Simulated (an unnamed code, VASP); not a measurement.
# HfGe2N4: VASP beside the unnamed code

Aim: how closely do two programs agree when they are given the same cell, functional and k mesh? The cell is taken from a series of runs on this material, whose earlier steps may have relaxed, scaled, displaced or heated it; both programs get it as it stands.

Program: the unnamed code. Level of theory: plane waves, with VASP 6.6.1 beside it; PBE. Results are calculated unless marked as measured.

## 1. Starting point

The cell holds 7 atoms: 1 Hf, 4 N and 2 Ge. Its edges and angles: a = 3.165 Å, b = 3.165 Å, c = 37.700 Å, α = 90.0°, β = 90.0°, γ = 120.0°. Vacuum lies along c.

As a file:

```xyz
7
Lattice="3.1651 0.0000 0.0000 -1.5825 2.7411 0.0000 0.0000 0.0000 37.7000" Properties=species:S:1:pos:R:3
Hf    0.0000    0.0000   18.8500
N     0.0000    1.8274   20.0221
N     1.5825    0.9137   17.6779
N     1.5825    0.9137   22.4774
N     0.0000    1.8274   15.2226
Ge    0.0000    1.8274   21.9004
Ge    1.5825    0.9137   15.7996
```

## 2. The unnamed code: single point, PBE

The unnamed code runs on its PAW soft_1 files.

With cell and atoms fixed, the geometry can't cause a difference; cores, projectors, grids and the points listed under the comparison can.

File input.yaml:

```yaml
crystal:
  lattice:
    - [3.1650972786, 0.0, 0.0]
    - [-1.5825486393, 2.7410546487, 0.0]
    - [0.0, 0.0, 37.7]
  atoms:
    - { symbol: Hf, position: [0.0, 0.0, 0.5] }
    - { symbol: "N", position: [0.3333333333, 0.6666666667, 0.5310903171] }
    - { symbol: "N", position: [0.6666666667, 0.3333333333, 0.4689096829] }
    - { symbol: Ge, position: [0.3333333333, 0.6666666667, 0.5809132039] }
    - { symbol: Ge, position: [0.6666666667, 0.3333333333, 0.4190867961] }
    - { symbol: "N", position: [0.6666666667, 0.3333333333, 0.5962170303] }
    - { symbol: "N", position: [0.3333333333, 0.6666666667, 0.4037829697] }
  periodic: [true, true, false]
kpoints:
  mp_grid: { grid: [18, 18, 1] }
hamiltonian:
  xc: pbe
  pseudopotentials: { kind: paw, paw: { folder: soft_1 } }
scf:
  occupations: { method: fixed }
  n_extra_bands: 30
output:
  optics: { e_range: [0, 12], de: 0.05, sigma: 0.1 }
```

The run is started by

```sh
> dft run input.yaml --threads 4 --pin off --max-ram 17510MiB --backend cpu --events-out ev --progress --plain --runs-dir out
```

Numbers of over 12 decimals in the logs are rounded to 6 here.

Output:

```text
scf.n_extra_bands = 30 over 37 filled bands (N_el = 74.0): the run solves 67 bands
Engine: dft, aarch64-unknown-linux-gnu
Pseudopotentials: kind: paw
Pseudopotential: Hf, paw, valence charge 26, recommended cutoff 420 eV (normal), soft_1/Hf.paw
Pseudopotential: N, paw, valence charge 5, recommended cutoff 420 eV (normal), soft_1/N.paw
Pseudopotential: Ge, paw, valence charge 14, recommended cutoff 420 eV (normal), soft_1/Ge.paw
Functional definition: PBE
  parameter kappa = 0.804
  parameter beta = 0.066725
  exchange = pbe_x(kappa = kappa, mu = beta*pi^2/3)
  correlation = pbe_c(beta = beta)
Crystal: 7 atoms, lattice volume = 327.074 Å³
Basis set: ecut = 420 eV, 6305 PW (Γ)
Bands: 67, of which v1, the nominal top of the filled ones, is band 37 counted from 1 (36 counted from 0)
Symmetry: 12 space group operations
Space group: P-3m1 (ITA 164), of the structure as read, at distance tolerance 6.9e-5 Å
k-points: 37 of 324
Non-local potential: Hf, projectors of the file, l = 0: 3, l = 1: 2, l = 2: 2, l = 3: 3
Non-local potential: N, projectors of the file, l = 0: 2, l = 1: 2, l = 2: 1
Non-local potential: Ge, projectors of the file, l = 0: 2, l = 1: 2, l = 2: 3, l = 3: 1
PAW form: soft (Blöchl's): semilocal exchange-correlation on the pseudo side does not see the compensation charge
PAW one-centre angular grid: Hf, 590 points (default); XC on 64 Gauss nodes
PAW one-centre angular grid: N, 110 points (default); XC on 64 Gauss nodes
PAW one-centre angular grid: Ge, 590 points (default); XC on 64 Gauss nodes
Initial density: superposition of atomic densities (neutral atoms: chi_scale 0, normalization atom)
Initial wavefunctions: pseudopotential atomic-orbital guess
Functional: x = pbe(κ = 0.804, μ = 0.219515), c = pbe(β = 0.066725)
SCF iter   1: F=—  HF=-25859.699396 eV  |F-HF|=—  |Δ(HF+E_count)|=         —  Δρ=8.75e-2  dr2=2.91e1  ethr=3.10e-3  ⟨swp⟩=6.8  Hψ=10570  notcnv=0  defer=1029
preconditioner: auto → Resta (q_TF=auto, 2.130 Å⁻¹)  ε∞=1.5  [insulator: Δε(μ)=3.556 eV  Ē_g=24.251 eV  n_scr=24 (ndim 8)  ℏωp=17.4 eV  f_vac=0.720  ε∞_Penn≈1.5  vacuum switching on, ρ_ref=4.3e-2 e/Å³]
SCF iter   2: F=—  HF=-25852.585759 eV  |F-HF|=—  |Δ(HF+E_count)|=    7.11e0  Δρ=4.33e-2  dr2=4.42e0  ethr=3.10e-3  ⟨swp⟩=4.8  Hψ=5816  notcnv=0  defer=1034
SCF iter   3: F=—  HF=-25851.566948 eV  |F-HF|=—  |Δ(HF+E_count)|=    1.02e0  Δρ=1.41e-2  dr2=4.40e-1  ethr=3.10e-3  ⟨swp⟩=3.2  Hψ=4316  notcnv=0  defer=1014
SCF iter   4: F=—  HF=-25851.567924 eV  |F-HF|=—  |Δ(HF+E_count)|=   9.75e-4  Δρ=6.94e-3  dr2=2.75e-1  ethr=5.95e-4  ⟨swp⟩=3.8  Hψ=4959  notcnv=0  defer=1029
SCF iter   5: F=—  HF=-25851.537739 eV  |F-HF|=—  |Δ(HF+E_count)|=   3.02e-2  Δρ=2.99e-3  dr2=4.95e-2  ethr=3.71e-4  ⟨swp⟩=3.5  Hψ=2550  notcnv=0  defer=1035
SCF iter   6: F=—  HF=-25851.529507 eV  |F-HF|=—  |Δ(HF+E_count)|=   8.23e-3  Δρ=5.07e-4  dr2=6.50e-4  ethr=6.69e-5  ⟨swp⟩=3.1  Hψ=3879  notcnv=0  defer=1035
SCF iter   7: F=—  HF=-25851.529771 eV  |F-HF|=—  |Δ(HF+E_count)|=   2.64e-4  Δρ=2.76e-4  dr2=1.64e-4  ethr=8.78e-7  ⟨swp⟩=3.3  Hψ=3997  notcnv=0  defer=1035
SCF iter   8: F=—  HF=-25851.529780 eV  |F-HF|=—  |Δ(HF+E_count)|=   9.08e-6  Δρ=1.00e-4  dr2=2.65e-5  ethr=2.22e-7  ⟨swp⟩=2.9  Hψ=3548  notcnv=0  defer=1035
SCF iter   9: F=—  HF=-25851.529774 eV  |F-HF|=—  |Δ(HF+E_count)|=   6.20e-6  Δρ=4.18e-5  dr2=4.37e-6  ethr=3.58e-8  ⟨swp⟩=2.9  Hψ=3403  notcnv=0  defer=1027
SCF iter  10: F=—  HF=-25851.529785 eV  |F-HF|=—  |Δ(HF+E_count)|=   1.08e-5  Δρ=1.43e-5  dr2=4.44e-7  ethr=5.90e-9  ⟨swp⟩=3.4  Hψ=4567  notcnv=0  defer=1025
SCF iter  11: F=—  HF=-25851.529785 eV  |F-HF|=—  |Δ(HF+E_count)|=   2.00e-8  Δρ=4.12e-6  dr2=4.59e-8  ethr=6.00e-10  ⟨swp⟩=3.2  Hψ=3851  notcnv=0  defer=1024
SCF iter  12: F=—  HF=-25851.529785 eV  |F-HF|=—  |Δ(HF+E_count)|=   2.51e-9  Δρ=1.70e-6  dr2=8.16e-9  ethr=6.20e-11  ⟨swp⟩=3.3  Hψ=3545  notcnv=0  defer=1022
SCF iter  13: F=—  HF=-25851.529785 eV  |F-HF|=—  |Δ(HF+E_count)|=   7.06e-9  Δρ=5.38e-7  dr2=7.82e-10  ethr=1.10e-11  ⟨swp⟩=3.1  Hψ=3550  notcnv=0  defer=1022
SCF iter  14: F=—  HF=-25851.529785 eV  |F-HF|=—  |Δ(HF+E_count)|=  4.07e-10  Δρ=2.97e-7  dr2=9.37e-10  ethr=1.06e-12  ⟨swp⟩=4.1  Hψ=4176  notcnv=0  defer=1022
SCF iter  15: F=-25851.529785 eV  HF=-25851.529785 eV  |F-HF|=5.82e-10  |Δ(HF+E_count)|=  1.46e-11  Δρ=4.41e-8  dr2=7.10e-12  ethr=1.00e-12  ⟨swp⟩=27.7  Hψ=29830  notcnv=0
SCF 1 converged in 15 iterations: F = -25851.529785 eV  dr2 = 7.10e-12
  greatest PAW one-centre occupation: 0.999 electrons in one spin orbital (limit 2), on the Hf atom at site 0 (counted from 0), in its partial waves of l = 0
Optics k sum: 0 of 37 k-points
Optics k sum: 2 of 37 k-points
[...]
Optics k sum: 37 of 37 k-points
NSCF: frozen V_eff on 1 k-points
NSCF: frozen V_eff on 1 k-points
[...]
SCF converged after 15 iterations
Free energy (F): -25851.529785 eV
Harris-Foulkes:  -25851.529785 eV  (|F-HF|=5.82e-10)
Internal energy: -25851.529785 eV  (E = F + TS)
E sigma→0 (E₀):  -25851.529785 eV
Fermi energy:    -6.335827 eV
--- Per-component energies (eV) ---
  E_band       = -1611.127166
  E_kinetic    = 1104.208067
  E_local      = -393385.267753  (includes V_loc(G=0)·N_el)
  E_nonlocal   = 649.201964
  E_hartree    = 195726.510918
  E_xc         = -644.604740
  E_vxc        = -682.910407  (∫ρ·V_xc dr)
  E_paw        = -12250.887980  (= ΣΔE_a)
  E_vpaw       = -749.383897  (= ΣTr[D̂ρ^β])
  E_aug_tail   = 0.003568  (compensation charges beyond the density's cutoff)
  E_ewald      = 182949.306170
  E_smearing   = -0.000000  (= −TS)
  E_closure    = 0.000000  (closes the sum)
  Σ components = -25851.529785   (vs F -25851.529785, Δ=0.00e0)
--- Band table (eV; the first three rows and the last of 37) ---
  k-point 0: bands = [... 33 lower, -8.3812, -7.3004, -6.3358, -6.3358, -5.1645, -4.5099, -2.4967, -2.4967, ... 26 higher]
  k-point 1: bands = [... 33 lower, -8.3549, -7.2020, -6.5482, -6.3994, -4.8920, -4.3312, -2.5390, -2.3989, ... 26 higher]
  k-point 2: bands = [... 33 lower, -8.3508, -7.1139, -7.0144, -6.5621, -4.3270, -3.9354, -2.6739, -2.1342, ... 26 higher]
  k-point 36: bands = [... 33 lower, -9.4784, -7.5937, -7.4906, -7.4906, -2.2625, -1.8780, -1.8780, -0.1156, ... 26 higher]
  ° read free of the cell's end (the report's vacuum.weakly_bound_levels)
  °? not known for the slab's own: over its row's bound_up_to_ev there, or no deeper under its free states than its continued_xc_part_ev in size
```

It took 72 s on 4 threads of Arm Neoverse V2, shared host; peak memory 1.7 GiB.

In the SCF lines HF is the Harris–Foulkes energy and dr2 the Hartree energy of the density residual, in eV; the loop may stop once dr2 is under the threshold and the program's other checks hold. Hψ counts applications of the Hamiltonian.

## 3. VASP: single point, PBE

The same cell, functional and mesh now go to VASP, with its own data sets.

Lines of VASP's logs that name or quote its potential files are left out.

File INCAR:

```
SYSTEM = HfGe2N4
PREC = Accurate
ENCUT = 520
EDIFF = 1E-06
NELM = 120
ISMEAR = 0
SIGMA = 0.01
LREAL = .FALSE.
ALGO = Normal
GGA = PE
NBANDS = 36
LASPH = .TRUE.
LORBIT = 11
LWAVE = .FALSE.
LCHARG = .FALSE.
ISIF = 2
LDIPOL = .TRUE.
IDIPOL = 3
DIPOL = 0.5 0.5 0.5
LVHAR = .TRUE.
GGA_COMPAT = .FALSE.
EFERMI = MIDGAP
NELMDL = -8
KPAR = 2
```

File POSCAR:

```
HfGe2N4
1.0
    3.1650972786      0.0000000000      0.0000000000
   -1.5825486393      2.7410546487      0.0000000000
    0.0000000000      0.0000000000     37.7000000000
Hf N Ge
1 4 2
Direct
    0.0000000000      0.0000000000      0.5000000000
    0.3333333333      0.6666666667      0.5310903171
    0.6666666667      0.3333333333      0.4689096829
    0.6666666667      0.3333333333      0.5962170303
    0.3333333333      0.6666666667      0.4037829697
    0.3333333333      0.6666666667      0.5809132039
    0.6666666667      0.3333333333      0.4190867961
```

File KPOINTS:

```
Automatic mesh
0
Gamma
18 18 1
0 0 0
```

PAW data sets: Hf_pv, N and Ge_d (PBE family, release 64).

The run is started by

```sh
> mpirun -np 2 vasp_std
```

Output:

```text
[banner, memory and clock lines left out]
running    2 mpi-ranks, on    1 nodes
 distrk:  each k-point on    1 cores,    2 groups
 distr:  one band on    1 cores,    1 groups

 POSCAR found type information on POSCAR HfN Ge
 POSCAR found :  3 types and       7 ions
 LDA part: xc-table for (Slater+PW92), standard interpolation
 POSCAR, INCAR and KPOINTS ok, starting setup
 FFT: planning ... GRIDC
 FFT: planning ... GRID_SOFT
 FFT: planning ... GRID
 WAVECAR not read
 entering main loop
       N       E                     dE             d eps       ncg     rms          rms(c)
DAV:   1     0.587894486122E+03    0.58789E+03   -0.28766E+04  3388   0.204E+03
DAV:   2     0.325353833511E+02   -0.55536E+03   -0.54268E+03  3484   0.546E+02
DAV:   3    -0.608235783278E+02   -0.93359E+02   -0.92558E+02  3716   0.182E+02
DAV:   4    -0.655073303883E+02   -0.46838E+01   -0.46645E+01  3620   0.512E+01
DAV:   5    -0.656336184507E+02   -0.12629E+00   -0.12614E+00  4008   0.742E+00
DAV:   6    -0.656363054850E+02   -0.26870E-02   -0.26865E-02  4168   0.946E-01
DAV:   7    -0.656363612413E+02   -0.55756E-04   -0.55755E-04  4024   0.120E-01
DAV:   8    -0.656363634102E+02   -0.21688E-05   -0.21688E-05  3984   0.223E-02    0.633E+01
DAV:   9    -0.560320780872E+02    0.96043E+01   -0.45701E+01  3792   0.505E+01    0.506E+01
DAV:  10    -0.559680219775E+02    0.64056E-01   -0.33851E+00  3264   0.111E+01    0.160E+01
DAV:  11    -0.559800616545E+02   -0.12040E-01   -0.31728E-01  3632   0.361E+00    0.187E+00
DAV:  12    -0.559740893691E+02    0.59723E-02   -0.46835E-02  3560   0.141E+00    0.128E+00
DAV:  13    -0.559742079790E+02   -0.11861E-03   -0.13652E-02  3564   0.935E-01    0.277E-01
DAV:  14    -0.559740741659E+02    0.13381E-03   -0.19037E-03  3844   0.420E-01    0.222E-01
[...]
DAV:  19    -0.559743153846E+02   -0.17687E-03   -0.24977E-05  2588   0.164E-02    0.422E-03
DAV:  20    -0.559743735881E+02   -0.58203E-04   -0.39493E-06  2564   0.700E-03    0.240E-03
DAV:  21    -0.559744149912E+02   -0.41403E-04   -0.86192E-07  2256   0.413E-03    0.141E-03
DAV:  22    -0.559744381805E+02   -0.23189E-04   -0.25518E-07  2164   0.272E-03    0.131E-03
DAV:  23    -0.559744522633E+02   -0.14083E-04   -0.37054E-07  2184   0.191E-03    0.464E-04
DAV:  24    -0.559744576815E+02   -0.54182E-05   -0.91078E-08  1984   0.126E-03    0.175E-04
DAV:  25    -0.559744591269E+02   -0.14454E-05   -0.19948E-08  1744   0.776E-04    0.161E-04
DAV:  26    -0.559744598886E+02   -0.76174E-06   -0.98747E-09  1600   0.580E-04
   1 F= -.55974460E+02 E0= -.55974460E+02  d E =0.000000E+00
```

OUTCAR, selected parts (step 3):

```text
ion  position               nearest neighbor table
   1  0.000  0.000  0.500-   2 2.17   3 2.17   2 2.17   3 2.17   3 2.17   2 2.17
   2  0.333  0.667  0.531-   6 1.88   1 2.17   1 2.17   1 2.17
   3  0.667  0.333  0.469-   7 1.88   1 2.17   1 2.17   1 2.17
   4  0.667  0.333  0.596-   6 1.92   6 1.92   6 1.92
   5  0.333  0.667  0.404-   7 1.92   7 1.92   7 1.92
   6  0.333  0.667  0.581-   2 1.88   4 1.92   4 1.92   4 1.92
   7  0.667  0.333  0.419-   3 1.88   5 1.92   5 1.92   5 1.92

  LATTYP: Found a hexagonal cell.
 ALAT       =     3.1650972786
 C/A-ratio  =    11.9111662870

 Subroutine GETGRP returns: Found 12 space group operations
 (whereof 12 operations were pure point group operations)

The static configuration has the point symmetry D_3d.

 Found     37 irreducible k-points:

   k-points           NKPTS =     37   k-points in BZ     NKDIM =     37   number of bands    NBANDS=     36

   dimension x,y,z NGX =    24 NGY =   24 NGZ =  280
   dimension x,y,z NGXF=    48 NGYF=   48 NGZF=  560

   ENCUT  =  520.0 eV  38.22 Ry    6.18 a.u.   5.88  5.88 70.10*2*pi/ulx,y,z

   NELECT =      58.0000    total number of electrons

 k-points in reciprocal lattice and weights: Automatic mesh
   0.00000000  0.00000000  0.00000000       0.003
   0.05555556 -0.00000000  0.00000000       0.019
   0.11111111 -0.00000000  0.00000000       0.019
   0.16666667 -0.00000000  0.00000000       0.019
   0.22222222 -0.00000000  0.00000000       0.019
   0.27777778  0.00000000  0.00000000       0.019
   0.33333333 -0.00000000  0.00000000       0.019
   0.38888889 -0.00000000  0.00000000       0.019
   0.44444444 -0.00000000  0.00000000       0.019
[...]
0.33333333  0.27777778  0.00000000       0.037
   0.33333333  0.33333333  0.00000000       0.006

 dipolmoment           0.000000      0.000000     -0.000000 electrons x Angstroem

 average (electrostatic) potential at core
       1 -44.5520       2 -70.5355       3 -70.5355       4 -71.5658       5 -71.5658
       6 -82.6114       7 -82.6114

 E-fermi :  -2.7643

 k-point     1 :       0.0000    0.0000    0.0000
  band No.  band energies     occupation
    ...
     25      -5.4209      2.00000
     26      -5.3666      2.00000
     27      -4.3165      2.00000
     28      -3.3761      2.00000
     29      -3.3761      2.00000
     30      -2.1525      0.00000
     31      -1.5085      0.00000
     32       0.5183      0.00000
     33       0.5183      0.00000
     34       0.7987      0.00000
    ...

 k-point     2 :       0.0556   -0.0000    0.0000
  band No.  band energies     occupation
    ...
     25      -5.4649      2.00000
     26      -5.3406      2.00000
     27      -4.2187      2.00000
     28      -3.5855      2.00000
     29      -3.4370      2.00000
     30      -1.8806      0.00000
     31      -1.3284      0.00000
     32       0.4742      0.00000
     33       0.6149      0.00000
     34       0.8772      0.00000
    ...

 k-point     3 :       0.1111   -0.0000    0.0000
  band No.  band energies     occupation
    ...
     25      -5.5698      2.00000
     26      -5.3408      2.00000
     27      -4.1333      2.00000
     28      -4.0402      2.00000
     29      -3.5939      2.00000
     30      -1.3161      0.00000
     31      -0.9304      0.00000
     32       0.3373      0.00000
     33       0.8771      0.00000
     34       1.0939      0.00000
    ...

  Total       -0.5278176     -0.5278176     -0.5172336     -0.0000000      0.0000000      0.0000000
  in kB       -2.5855226     -2.5855226     -2.5336765     -0.0000000      0.0000000      0.0000000
  external PRESSURE =      -2.5682406 kB  Pullay stress =       0.0000000 kB

  energy-cutoff  :      520.00
  volume of cell :      327.07
      direct lattice vectors                 reciprocal lattice vectors
     3.165097279  0.000000000  0.000000000     0.315946055  0.182411540  0.000000000
    -1.582548639  2.741054649  0.000000000     0.000000000  0.364823080  0.000000000
     0.000000000  0.000000000 37.700000000     0.000000000  0.000000000  0.026525199

 POSITION                                       TOTAL-FORCE (eV/Angst)
 -----------------------------------------------------------------------------------
      0.00000      0.00000     18.85000         0.000000     -0.000000      0.000000
     -0.00000      1.82737     20.02210         0.000000      0.000000     -0.106017
      1.58255      0.91368     17.67790        -0.000000     -0.000000      0.106017
      1.58255      0.91368     22.47738         0.000000     -0.000000     -0.016136
     -0.00000      1.82737     15.22262        -0.000000      0.000000      0.016136
     -0.00000      1.82737     21.90043        -0.000000     -0.000000     -0.010016
      1.58255      0.91368     15.79957        -0.000000      0.000000      0.010016
 -----------------------------------------------------------------------------------
    total drift:                                0.000000      0.000000      0.000000

  FREE ENERGIE OF THE ION-ELECTRON SYSTEM (eV)
  ---------------------------------------------------
  free  energy   TOTEN  =       -55.9744598886 eV

  energy  without entropy=      -55.9744598886  energy(sigma->0) =      -55.97445989

 vacuum level on the upper side and lower side of the slab         3.014         3.014

 total charge
# of ion       s       p       d       tot
------------------------------------------
    1        0.346   6.745   1.598   8.690
    2        1.244   2.549   0.000   3.794
    3        1.244   2.549   0.000   3.794
    4        1.239   2.458   0.000   3.697
    5        1.239   2.458   0.000   3.697
    6        1.008   1.225  10.282  12.516
    7        1.008   1.225  10.282  12.516
--------------------------------------------------
tot          7.329  19.211  22.163  48.703

[... 3 further parts left out ...]
```

## 4. Differences

Known differences besides the potentials themselves: fixed occupations in the unnamed code, narrow Gaussian smearing in VASP; the unnamed code cuts the interaction across the vacuum, VASP repeats the sheet with a dipole correction (LDIPOL); the data sets hold 74 valence electrons in the unnamed code (on its PAW soft_1 files) and 58 in VASP; the cutoff is 420 eV in the unnamed code and 520 eV in VASP. Total energies have different zeros and are not compared.

Compared:

```csv
quantity,unnamed code,VASP,difference
gap on the k mesh (eV),1.171,1.224,-0.052
```

A gap on the mesh is an upper bound, since the band edges may lie between its points; neither run holds spin-orbit coupling, which can move the band edges of a compound of Hf. Where the cell holds vacuum, a pressure given here is an average over it and none of the material.

## 5. Summary of results

```
difference in gap on the k mesh (single point, PBE) : -0.052 eV
```

In words: The difference in gap on the k mesh is -0.052 eV (single point, PBE), within the 0.08 eV picked in this series as the mark of a large difference. The data sets hold unlike numbers of valence electrons (74 in the unnamed code and 58 in VASP), so part of the differences may come from the potentials. Such differences can come from data sets, numerical settings and the points named under the comparisons, not from the functional's error against experiment.

[Lines on the potential files, build, host, timing and source positions are cut from VASP's logs without a mark.]

[Logs are printed without paths, hosts, clocks, repeated set-up lines and the standing remarks that a program may print on its own settings, such as how far it seeks lower states.]

[Hosts, paths, dates, database ids (printed as entryN), source tags and the programs' standing remarks are cut or masked in the printed files.]

[VASP runs that did not converge can be left out without a line of their own.]
